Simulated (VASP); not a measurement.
Data:

```
CdF2
1.0
    0.00000     2.74637     2.74637
    2.74637     0.00000     2.74637
    2.74637     2.74637     0.00000
Cd F
1 2
Direct
  0.00000   0.00000   0.00000
  0.25000   0.25000   0.25000
  0.75000   0.75000   0.75000
```

Calculation: PBE GGA, VASP's PBE PAW potentials (set 64) (plane waves; VASP). Run with 600 eV cut-off, 6×6×6 Γ-centred mesh, Gaussian smearing of 0.050 eV, potentials Cd F.

Each row applies one change to this cell, which was relaxed at other settings and keeps the small stress of the first row; at a fixed cut-off the stress holds a Pulay part, so it need not integrate to ΔE exactly. Stress is in GPa, positive when the cell is compressed; gaps are those on the k-mesh, and 0.00 means metallic.

| change | ΔE (meV/atom) | σxx | σyy | σzz | largest shear component, with its sign (GPa) | largest force (eV/Å) | gap (eV) |
|---|---|---|---|---|---|---|---|
| none | 0.0 | -0.23 | -0.23 | -0.23 | 0.00 | 0.000 | 2.88 |
| biaxial strain of +2.0 % in the xy plane | 6.6 | -4.28 | -4.28 | -2.28 | 0.00 | 0.000 | 2.71 |
| atom 1 (Cd) moved by 0.200 Å along x | 28.0 | 0.78 | 2.04 | 2.04 | 0.00 | 0.841 | 2.87 |
| shear strain γ_xz = +1.0 % | 0.1 | -0.22 | -0.22 | -0.22 | -0.20 | 0.013 | 2.88 |
| shear strain γ_yz = +3.0 % with the ions relaxed | 0.7 | -0.18 | -0.17 | -0.17 | -0.52 | 0.000 | 2.88 |
| shear strain γ_xy = -0.5 % | 0.1 | -0.22 | -0.22 | -0.22 | 0.10 | 0.007 | 2.88 |
| biaxial strain of -3.0 % in the xz plane | ___ | ___ | ___ | ___ | ___ | ___ | ___ |
| isotropic strain of +3.0 % | ___ | ___ | ___ | ___ | ___ | ___ | ___ |
| shear strain γ_xz = +4.0 % | 1.4 | -0.05 | -0.06 | -0.05 | -0.80 | 0.054 | 2.89 |

Question: Fill in the missing entries.

Answer: 
- biaxial strain of -3.0 % in the xz plane, ΔE (meV/atom): 19.9
- biaxial strain of -3.0 % in the xz plane, σxx: 7.49
- biaxial strain of -3.0 % in the xz plane, σyy: 4.22
- biaxial strain of -3.0 % in the xz plane, σzz: 7.49
- biaxial strain of -3.0 % in the xz plane, largest shear component, with its sign (GPa): 0.00
- biaxial strain of -3.0 % in the xz plane, largest force (eV/Å): 0.000
- biaxial strain of -3.0 % in the xz plane, gap (eV): 3.06
- isotropic strain of +3.0 %, ΔE (meV/atom): 27.7
- isotropic strain of +3.0 %, σxx: -6.96
- isotropic strain of +3.0 %, σyy: -6.96
- isotropic strain of +3.0 %, σzz: -6.96
- isotropic strain of +3.0 %, largest shear component, with its sign (GPa): 0.00
- isotropic strain of +3.0 %, largest force (eV/Å): 0.000
- isotropic strain of +3.0 %, gap (eV): 2.57

Failed runs are left out, and for metals the shear rows, which the mesh's noise covers.

The compound is CdF2 in the fluorite structure.
